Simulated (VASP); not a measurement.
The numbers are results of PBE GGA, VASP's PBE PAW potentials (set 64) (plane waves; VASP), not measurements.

VASP input:

### POSCAR
```
SiS2
1
   -2.8746900000     4.9104500000     2.7743550000
    2.8746900000    -4.9104500000     2.7743550000
    2.8746900000     4.9104500000    -2.7743550000
Si S
2 4
Direct
  0.7526130000   0.7589190000  -0.0070680000
  0.2365800000   0.2490270000   0.0119590000
  0.8929240000   0.8024750000   0.6689380000
  0.1288960000   0.1999650000   0.3174200000
  0.6059560000   0.2920730000   0.9280830000
  0.3830290000   0.6975410000   0.0806680000
```

### INCAR
```
# general
SYSTEM = SiS2
PREC   = Accurate
ENCUT  = 300
LREAL  = F
LASPH  = T

# electronic loop
EDIFF  = 1E-6
NELM   = 100
ALGO   = Normal

# smearing
ISMEAR = -1
SIGMA  = 0.01

# functional
GGA    = PE

# ions
ISIF   = 2

# output
LWAVE  = F
LCHARG = F
```

KPOINTS:
```
Automatic mesh
0
gamma
4 5 4
0 0 0
```

POTCAR, in this order: Si S (PBE.64 set). Program: vasp_std.

What VASP printed:

**OUTCAR**
```
 ion  position               nearest neighbor table
   1  0.753  0.759  0.993-   6 2.13   3 2.17   4 2.18   5 2.26   2 2.65   2 2.90
   2  0.237  0.249  0.012-   4 2.05   3 2.14   6 2.14   5 2.17   1 2.65   1 2.90
   3  0.893  0.802  0.669-   2 2.14   1 2.17
   4  0.129  0.200  0.317-   2 2.05   1 2.18
   5  0.606  0.292  0.928-   2 2.17   1 2.26
   6  0.383  0.698  0.081-   1 2.13   2 2.14
  LATTYP: Found a body centered orthorhombic cell.
 ALAT       =     5.5487100000
 B/A-ratio  =     1.0361651627
 C/A-ratio  =     1.7699429237
 Subroutine PRICEL returns:
 Original cell was already a primitive cell.
 Subroutine GETGRP returns: Found  1 space group operations
The static configuration has the point symmetry C_1 .
The dynamic configuration has the point symmetry C_1 .
 Subroutine INISYM returns: Found  1 space group operations
 Subroutine IBZKPT returns following result:
 Found     42 irreducible k-points:

 Following reciprocal coordinates:
            Coordinates               Weight
  0.000000  0.000000  0.000000      1.000000
  0.250000  0.000000  0.000000      2.000000
  0.500000  0.000000  0.000000      1.000000
  0.000000  0.200000 -0.000000      2.000000
  0.250000  0.200000 -0.000000      2.000000
  0.500000  0.200000  0.000000      2.000000
 -0.250000  0.200000 -0.000000      2.000000
  0.000000  0.400000 -0.000000      2.000000
  0.250000  0.400000 -0.000000      2.000000
  0.500000  0.400000 -0.000000      2.000000
 -0.250000  0.400000 -0.000000      2.000000
  0.000000 -0.000000  0.250000      2.000000
  0.250000 -0.000000  0.250000      2.000000
  0.500000 -0.000000  0.250000      2.000000
 -0.250000 -0.000000  0.250000      2.000000
  0.000000  0.200000  0.250000      2.000000
  0.250000  0.200000  0.250000      2.000000
  0.500000  0.200000  0.250000      2.000000
 -0.250000  0.200000  0.250000      2.000000
  0.000000  0.400000  0.250000      2.000000
  0.250000  0.400000  0.250000      2.000000
  0.500000  0.400000  0.250000      2.000000
 -0.250000  0.400000  0.250000      2.000000
 -0.000000 -0.400000  0.250000      2.000000
  0.250000 -0.400000  0.250000      2.000000
  0.500000 -0.400000  0.250000      2.000000
 -0.250000 -0.400000  0.250000      2.000000
 -0.000000 -0.200000  0.250000      2.000000
  0.250000 -0.200000  0.250000      2.000000
  0.500000 -0.200000  0.250000      2.000000
 -0.250000 -0.200000  0.250000      2.000000
  0.000000 -0.000000  0.500000      1.000000
  0.250000 -0.000000  0.500000      2.000000
  0.500000 -0.000000  0.500000      1.000000
  0.000000  0.200000  0.500000      2.000000
  0.250000  0.200000  0.500000      2.000000
  0.500000  0.200000  0.500000      2.000000
 -0.250000  0.200000  0.500000      2.000000
  0.000000  0.400000  0.500000      2.000000
  0.250000  0.400000  0.500000      2.000000
   k-points           NKPTS =     42   k-points in BZ     NKDIM =     42   number of bands    NBANDS=     20
   number of dos      NEDOS =    301   number of ions     NIONS =      6
   total plane-waves  NPLWV =  46656
   dimension x,y,z NGX =    36 NGY =   36 NGZ =   36
   dimension x,y,z NGXF=    72 NGYF=   72 NGZF=   72
   ions per type =               2   4
   PREC   = accura    normal or accurate (medium, high low for compatibility)
   ISTART =      0    job   : 0-new  1-cont  2-samecut
   ICHARG =      2    charge: 1-file 2-atom 10-const
   ISPIN  =      1    spin polarized calculation?
   LNONCOLLINEAR =      F non collinear calculations
   LSORBIT =      F    spin-orbit coupling
   INIWAV =      1    electr: 0-lowe 1-rand  2-diag
...
```

**OSZICAR**
```
       N       E                     dE             d eps       ncg     rms          rms(c)
DAV:   1     0.128983645747E+03    0.12898E+03   -0.96842E+03  1680   0.856E+02
DAV:   2    -0.216535090606E+02   -0.15064E+03   -0.14503E+03  2372   0.187E+02
DAV:   3    -0.318060763436E+02   -0.10153E+02   -0.10084E+02  2012   0.565E+01
DAV:   4    -0.320469926855E+02   -0.24092E+00   -0.24029E+00  2236   0.982E+00
DAV:   5    -0.320528484892E+02   -0.58558E-02   -0.58532E-02  2028   0.147E+00    0.180E+01
DAV:   6    -0.311693237159E+02    0.88352E+00   -0.15242E+00  2008   0.606E+00    0.106E+01
DAV:   7    -0.310516142938E+02    0.11771E+00   -0.11234E+00  1968   0.524E+00    0.296E+00
DAV:   8    -0.310483036329E+02    0.33107E-02   -0.11936E-01  1960   0.201E+00    0.920E-01
DAV:   9    -0.310482168340E+02    0.86799E-04   -0.56025E-03  2008   0.476E-01    0.433E-01
DAV:  10    -0.310483665266E+02   -0.14969E-03   -0.20399E-03  2012   0.250E-01    0.447E-02
DAV:  11    -0.310483829026E+02   -0.16376E-04   -0.13750E-04  2008   0.798E-02    0.622E-02
DAV:  12    -0.310483868056E+02   -0.39030E-05   -0.25493E-05  2028   0.277E-02    0.220E-02
DAV:  13    -0.310484038891E+02   -0.17084E-04   -0.16999E-05  2008   0.276E-02    0.190E-02
DAV:  14    -0.310484040059E+02   -0.11676E-06   -0.69638E-07  1344   0.590E-03
   1 F= -.31048404E+02 E0= -.31048404E+02  d E =-.632573E-13
```

OUTCAR:
```
------------------------ aborting loop because EDIFF is reached ----------------------------------------
  FORCE on cell =-STRESS in cart. coord.  units (eV):
  Direction    XX          YY          ZZ          XY          YZ          ZX
  --------------------------------------------------------------------------------------
  Total        0.2205080     -0.0545415      0.5734009      0.0909641      0.2952571     -1.1811321
  in kB        2.2552809     -0.5578318      5.8645494      0.9303498      3.0197886    -12.0802169
  external PRESSURE =       2.5206661 kB  Pullay stress =       0.0000000 kB
  volume of cell :      156.65
      direct lattice vectors                 reciprocal lattice vectors
    -2.874690000  4.910450000  2.774355000     0.000000000  0.101823662  0.180222070
     2.874690000 -4.910450000  2.774355000     0.173931798  0.000000000  0.180222070
     2.874690000  4.910450000 -2.774355000     0.173931798  0.101823662  0.000000000
 POSITION                                       TOTAL-FORCE (eV/Angst)
 -----------------------------------------------------------------------------------
      2.87250      4.84478      1.43878        -0.810209      0.946731     -1.118161
      0.07016     -0.00240      1.31407        -1.203381     -0.069298      1.843621
      1.66298      3.72893      2.84777         0.552938      0.281986     -0.601605
      1.11679      1.20969      0.03174         0.517747      0.021900     -1.104414
      1.76563      6.09861     -0.08338         0.487821     -0.736760      0.860356
      1.13602     -1.14828      2.77408         0.455084     -0.444559      0.120203
 -----------------------------------------------------------------------------------
    total drift:                               -0.000046     -0.000126     -0.000093
  FREE ENERGIE OF THE ION-ELECTRON SYSTEM (eV)
  ---------------------------------------------------
  free  energy   TOTEN  =       -31.0484040059 eV

  energy  without entropy=      -31.0484040059  energy(sigma->0) =      -31.04840401
```
(Selected blocks of OUTCAR.)

The structure comes from a computed database's SiS2 entry; how it stands against other phases isn't given here. The cell was not relaxed at this level, atoms are displaced from their ideal sites.
